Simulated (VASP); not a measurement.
Method: PBE GGA, VASP's PBE PAW potentials (set 64) (plane waves; VASP).

The input files of a VASP run:

### KPOINTS
```
Automatic mesh
0
Gamma
9 9 9
0 0 0
```

POSCAR:
```
ZnS
1.0
  0.0000000000   2.4485211044   2.4485211044
  2.4485211044   0.0000000000   2.4485211044
  2.4485211044   2.4485211044   0.0000000000
Zn S
1 1
Direct
  0.0000000000   0.0000000000   0.0000000000
  0.2500000000   0.2500000000   0.2500000000
```

**INCAR**
```
# general
SYSTEM  = ZnS
PREC    = Accurate
ENCUT   = 500
LREAL   = F
LASPH   = T

# electronic loop
EDIFF   = 1E-6
NELM    = 100
ALGO    = Normal
LMAXMIX = 4

# smearing
ISMEAR  = 0
SIGMA   = 0.05

# functional
GGA     = PE

# ions
IBRION  = 2
NSW     = 40
ISIF    = 3
EDIFFG  = -0.02
PSTRESS = 450

# output
LWAVE   = F
LCHARG  = F
```

POTCAR, in this order: Zn S (PBE.64 set). Program: vasp_std.

Output of the run:

**OUTCAR**
```
 ion  position               nearest neighbor table
   1  0.000  0.000  0.000-   2 2.12   2 2.12   2 2.12   2 2.12
   2  0.250  0.250  0.250-   1 2.12   1 2.12   1 2.12   1 2.12
  LATTYP: Found a face centered cubic cell.
 ALAT       =     4.8970422088
 Subroutine PRICEL returns:
 Original cell was already a primitive cell.
 Subroutine GETGRP returns: Found 24 space group operations
The static configuration has the point symmetry T_d .
The dynamic configuration has the point symmetry T_d .
 Subroutine INISYM returns: Found 24 space group operations
 Subroutine IBZKPT returns following result:
 Found     35 irreducible k-points:

 Following reciprocal coordinates:
            Coordinates               Weight
  0.000000  0.000000  0.000000      1.000000
  0.111111  0.000000  0.000000      8.000000
  0.222222  0.000000  0.000000      8.000000
  0.333333  0.000000  0.000000      8.000000
  0.444444  0.000000  0.000000      8.000000
  0.111111  0.111111  0.000000      6.000000
  0.222222  0.111111  0.000000     24.000000
  0.333333  0.111111  0.000000     24.000000
  0.444444  0.111111  0.000000     24.000000
 -0.444444  0.111111  0.000000     24.000000
 -0.333333  0.111111  0.000000     24.000000
 -0.222222  0.111111  0.000000     24.000000
 -0.111111  0.111111  0.000000     12.000000
  0.222222  0.222222  0.000000      6.000000
  0.333333  0.222222  0.000000     24.000000
  0.444444  0.222222  0.000000     24.000000
 -0.444444  0.222222  0.000000     24.000000
 -0.333333  0.222222  0.000000     24.000000
 -0.222222  0.222222  0.000000     12.000000
  0.333333  0.333333  0.000000      6.000000
  0.444444  0.333333  0.000000     24.000000
 -0.444444  0.333333  0.000000     24.000000
 -0.333333  0.333333  0.000000     12.000000
  0.444444  0.444444  0.000000      6.000000
...
```

File OSZICAR:
```
       N       E                     dE             d eps       ncg     rms          rms(c)
DAV:   1     0.925852856376E+02    0.92585E+02   -0.92305E+03   910   0.179E+03
DAV:   2    -0.455209164910E+00   -0.93040E+02   -0.88155E+02   980   0.301E+02
DAV:   3    -0.615570633217E+01   -0.57005E+01   -0.56786E+01  1150   0.762E+01
DAV:   4    -0.622112021176E+01   -0.65414E-01   -0.65391E-01  1045   0.840E+00
DAV:   5    -0.622201013146E+01   -0.88992E-03   -0.88990E-03  1070   0.998E-01    0.128E+01
DAV:   6    -0.572095474383E+01    0.50106E+00   -0.11838E+00  1166   0.468E+01    0.928E+00
DAV:   7    -0.569198571836E+01    0.28969E-01   -0.65439E-01   965   0.931E+00    0.426E+00
DAV:   8    -0.568970389751E+01    0.22818E-02   -0.11517E-02  1184   0.242E+00    0.131E+00
DAV:   9    -0.568867570368E+01    0.10282E-02   -0.36739E-03   990   0.605E-01    0.120E-01
DAV:  10    -0.568870082007E+01   -0.25116E-04   -0.26326E-04  1088   0.214E-01    0.111E-01
DAV:  11    -0.568876438559E+01   -0.63566E-04   -0.45068E-05   974   0.996E-02    0.789E-02
DAV:  12    -0.568876032532E+01    0.40603E-05   -0.38754E-05  1320   0.124E-01    0.246E-02
DAV:  13    -0.568876081355E+01   -0.48823E-06   -0.45717E-06  1015   0.211E-02
   1 F= 0.25572421E+01 E0= 0.25572421E+01  d E =0.255724E+01
```

**OUTCAR**
```
------------------------ aborting loop because EDIFF is reached ----------------------------------------
  FORCE on cell =-STRESS in cart. coord.  units (eV):
  Direction    XX          YY          ZZ          XY          YZ          ZX
  --------------------------------------------------------------------------------------
  Total        8.2329384      8.2329384      8.2329384      0.0000000      0.0000000      0.0000000
  in kB      449.2870462    449.2870462    449.2870462      0.0000000      0.0000000      0.0000000
  external PRESSURE =      -0.7129538 kB  Pullay stress =     450.0000000 kB
  volume of cell :       29.36
      direct lattice vectors                 reciprocal lattice vectors
     0.000000000  2.448521104  2.448521104    -0.204204897  0.204204897  0.204204897
     2.448521104  0.000000000  2.448521104     0.204204897 -0.204204897  0.204204897
     2.448521104  2.448521104  0.000000000     0.204204897  0.204204897 -0.204204897
  FREE ENERGIE OF THE ION-ELECTRON SYSTEM (eV)
  ---------------------------------------------------
  free  energy   TOTEN  =        -5.6887608135 eV

  energy  without entropy=       -5.6887608135  energy(sigma->0) =       -5.68876081
  enthalpy is  TOTEN    =         2.5572420641 eV   P V=        8.2460028777

 reached required accuracy - stopping structural energy minimisation
```
(Selected blocks of OUTCAR.)

OUTCAR:
```
 val. band max:        5.4061712491   @ k =   0.0000   0.0000   0.0000

 cond. band min:       8.0471456022   @ k =   0.4444   0.4444   0.0000


 Fermi energy:         5.6229420884

 k-point     1 :       0.0000    0.0000    0.0000
  band No.  band energies     occupation
      1     -10.2854      2.00000
      2      -2.6480      2.00000
      3      -2.6480      2.00000
      4      -2.6480      2.00000
      5      -1.7430      2.00000
      6      -1.7430      2.00000
      7       5.4062      2.00000
      8       5.4062      2.00000
      9       5.4062      2.00000
     10       8.9094      0.00000
     11      11.3724      0.00000
     12      11.3724      0.00000
     13      11.3724      0.00000

 k-point     2 :       0.1111    0.0000    0.0000
  band No.  band energies     occupation
      1     -10.1382      2.00000
      2      -2.6724      2.00000
      3      -2.6186      2.00000
      4      -2.6186      2.00000
      5      -1.7469      2.00000
      6      -1.7469      2.00000
      7       4.2688      2.00000
      8       5.2040      2.00000
      9       5.2040      2.00000
     10       9.5189      0.00000
     11      11.5488      0.00000
     12      11.6778      0.00000
     13      11.6778      0.00000

 k-point     3 :       0.2222    0.0000    0.0000
  band No.  band energies     occupation
      1      -9.7315      2.00000
      2      -2.7097      2.00000
      3      -2.5504      2.00000
      4      -2.5504      2.00000
      5      -1.7461      2.00000
      6      -1.7461      2.00000
      7       2.2516      2.00000
      8       4.7557      2.00000
      9       4.7557      2.00000
     10       9.6561      0.00000
     11      12.1648      0.00000
     12      12.1648      0.00000
     13      12.7622      0.00000

 k-point     4 :       0.3333    0.0000    0.0000
  band No.  band energies     occupation
      1      -9.1904      2.00000
      2      -2.6586      2.00000
      3      -2.4882      2.00000
...
```

The compound is ZnS in the zinc blende structure. It was relaxed first under an external pressure of 45 GPa. Zinc blende is not the stable phase there: real ZnS turns to rocksalt at a much lower pressure, and here the symmetry of the starting cell keeps it in zinc blende.
